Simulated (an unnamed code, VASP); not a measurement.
# Cu (Cu wire along [110], 8 atoms a period): VASP beside the unnamed code, part 2 of 2

Aim: how closely do two programs agree when they are given the same cell, functional and k mesh? Of the first pair: The structure shown is the start of the unnamed-code relaxation below; VASP solves that cell, so the two are compared at the walk's first step.

VASP 6.6.1 and the unnamed code.

So far: Starting point; the unnamed code: relaxation, PBE; VASP: single point, PBE, start cell, pair 1.

### 4. Comparison

Known differences besides the potentials themselves: the data sets hold 152 valence electrons in the unnamed code (on its default PAW (the set named soft_2) files) and 88 in VASP; the cutoff is 420 eV in the unnamed code and 520 eV in VASP. Total energies have different zeros and are not compared.

Forces (eV/Å; atoms numbered as in POSCAR):

```csv
atom,"unnamed code x, y, z","VASP x, y, z"
Cu1,"-0.031, 0.076, 0.000","-0.044, 0.063, 0.000"
Cu2,"-0.468, 0.118, 0.000","-0.442, 0.112, 0.000"
Cu3,"0.653, 0.000, 0.000","0.622, 0.000, 0.000"
Cu4,"0.026, 0.490, 0.000","0.029, 0.459, 0.000"
Cu5,"0.294, 0.000, 0.000","0.293, 0.000, 0.000"
Cu6,"0.026, -0.490, 0.000","0.029, -0.459, 0.000"
Cu7,"-0.031, -0.076, 0.000","-0.044, -0.063, 0.000"
Cu8,"-0.468, -0.118, 0.000","-0.442, -0.112, 0.000"
```

The forces differ by 14 meV/Å r.m.s., which is 6.1 % of the r.m.s. force of 0.235 eV/Å (both taken over all components).

### 5. Further runs

Further runs change the set-up of one program: the unnamed code's method, potentials or start, or VASP's data sets, cutoff or form of LDA. The table gives that difference for each run.

```
                                                    run  r.m.s. force difference (meV/Å)
                                               as above                               14
VASP with the data sets Cu_sv_GW and a cutoff of 610 eV                              2.8
```

### 6. The unnamed code: relaxation, PBE

This run makes the geometry at which the two programs are then compared. The cell compared in this pair holds 363.55 Å³, against 375.09 Å³ for the pair before.

The structure compared here is the end of the unnamed-code relaxation.

This is the run of step 2 again, met here at its other cell.

### 7. VASP: single point, PBE, cell relaxed in part, pair 2

The same cell, functional, mesh and smearing now go to VASP, with its own data sets.

The input, INCAR:

```
SYSTEM = Cu
PREC = Accurate
ENCUT = 600
EDIFF = 1E-06
NELM = 120
ISMEAR = -1
SIGMA = 0.05
LREAL = .FALSE.
ALGO = Normal
GGA = PE
NBANDS = 54
LASPH = .TRUE.
LORBIT = 11
LWAVE = .FALSE.
LCHARG = .FALSE.
ISIF = 2
GGA_COMPAT = .FALSE.
KPAR = 2
```

The input, POSCAR:

```
Cu
1.0
   12.2450000000      0.0000000000      0.0000000000
    0.0000000000     11.9340000000      0.0000000000
    0.0000000000      0.0000000000      2.4878033455
Cu
8
Direct
    0.4257750514      0.3895907641      0.0000000000
    0.7174787603      0.3946195536      0.0000000000
    0.2893229657      0.4999830414      0.5000000000
    0.5737113304      0.2901159503      0.5000000000
    0.5731942790      0.4999830414      0.5000000000
    0.5737113304      0.7098501324      0.5000000000
    0.4257750514      0.6103753186      0.0000000000
    0.7174787603      0.6053465291      0.0000000000
```

The input, KPOINTS:

```
Automatic mesh
0
Gamma
1 1 32
0 0 0
```

The projector-augmented-wave data sets are Cu (PBE family, release 64).

Run with:

```console
mpirun -np 2 vasp_std
```

Numbers of over 12 decimals in the logs are rounded to 6 here.

The program printed:

```text
[... set-up lines as in an earlier step ...]
 entering main loop
       N       E                     dE             d eps       ncg     rms          rms(c)
DAV:   1     0.759587982807E+03    0.75959E+03   -0.38714E+04  1836   0.197E+03
DAV:   2     0.429109131628E+02   -0.71668E+03   -0.69519E+03  1836   0.401E+02
DAV:   3    -0.263972254968E+02   -0.69308E+02   -0.64962E+02  1938   0.182E+02
DAV:   4    -0.297808046143E+02   -0.33836E+01   -0.33130E+01  2058   0.504E+01
[...]
DAV:  21    -0.246766998246E+02   -0.56186E-04   -0.14879E-05  2050   0.544E-02    0.501E-03
DAV:  22    -0.246767041793E+02   -0.43548E-05   -0.49495E-06  1874   0.335E-02    0.282E-03
DAV:  23    -0.246767051039E+02   -0.92455E-06   -0.77887E-07  1220   0.140E-02
   1 F= -.24676705E+02 E0= -.24666950E+02  d E =-.195094E-01
```

Hardware: 2 MPI ranks of Intel Xeon 6975P-C (Granite Rapids), shared host.

Parts of OUTCAR (step 7):

```text
  Total        0.0871031     -0.0295826      0.3685274      0.0000000      0.0000000      0.0000000
  in kB        0.3838694     -0.1303724      1.6241251      0.0000000      0.0000000      0.0000000
  external PRESSURE =       0.6258740 kB  Pullay stress =       0.0000000 kB

 POSITION                                       TOTAL-FORCE (eV/Angst)
 -----------------------------------------------------------------------------------
      5.21362      4.64938      0.00000        -0.010165     -0.019176      0.000000
      8.78553      4.70939      0.00000         0.029497     -0.003849      0.000000
      3.54276      5.96680      1.24390        -0.040093      0.000000      0.000000
      7.02510      3.46224      1.24390         0.001888     -0.029823      0.000000
      7.01876      5.96680      1.24390        -0.002347      0.000000      0.000000
      7.02510      8.47135      1.24390         0.001888      0.029823      0.000000
      5.21362      7.28422      0.00000        -0.010165      0.019176      0.000000
      8.78553      7.22421      0.00000         0.029497      0.003849      0.000000
 -----------------------------------------------------------------------------------
    total drift:                                0.000333      0.000001     -0.000002

  FREE ENERGIE OF THE ION-ELECTRON SYSTEM (eV)
  ---------------------------------------------------
  free  energy   TOTEN  =       -24.6767051039 eV

  energy  without entropy=      -24.6571956839  energy(sigma->0) =      -24.66695039

[... 1 part as in an earlier step ...]

[... 2 further parts left out ...]
[key lines of the parts left out:]
E-fermi :  -1.2880
```

### 8. Side by side

What differs besides the data sets and the points named for the pairs above, as far as they apply: the data sets hold 152 valence electrons in the unnamed code (on its default PAW (the set named soft_2) files) and 88 in VASP; the cutoff is 420 eV in the unnamed code and 600 eV in VASP; the unnamed code's pressure holds a Pulay correction, VASP's none. Total energies have different zeros and are not compared.

The two programs side by side:

```csv
quantity,unnamed code,VASP,difference
pressure (GPa),-0.03,0.06,-0.10
```

The largest component of a force difference here is 35 meV/Å.

### 9. Summary of results

- r.m.s. force difference (single point, PBE, start cell, pair 1): 6.1 % of the r.m.s. force
- r.m.s. force difference (single point, PBE, cell relaxed in part, pair 2): 15 meV/Å

What this shows: The r.m.s. force difference is 6.1 % of the r.m.s. force (single point, PBE, start cell, pair 1), beyond the 3 % picked in this series as the mark of a large difference. The data sets hold unlike numbers of valence electrons (152 in the unnamed code and 88 in VASP), so part of the differences may come from the potentials. Single point, PBE, start cell, pair 1, VASP with the data sets Cu_sv_GW and a cutoff of 610 eV: r.m.s. force difference goes from 14 to 2.8 meV/Å. What causes the difference of the single point, PBE, cell relaxed in part, pair 2 pair stays open here. How closely two codes agree says nothing of how well the functional describes the real material.

[Lines on the potential files, build, host, timing and source positions are cut from VASP's logs without a mark.]

[Logs are printed without paths, hosts, clocks, repeated set-up lines and the standing remarks that a program may print on its own settings, such as how far it seeks lower states.]

[Hosts, paths, dates, database ids (printed as entryN), source tags and the programs' standing remarks are cut or masked in the printed files.]

[VASP runs that did not converge can be left out without a line of their own.]
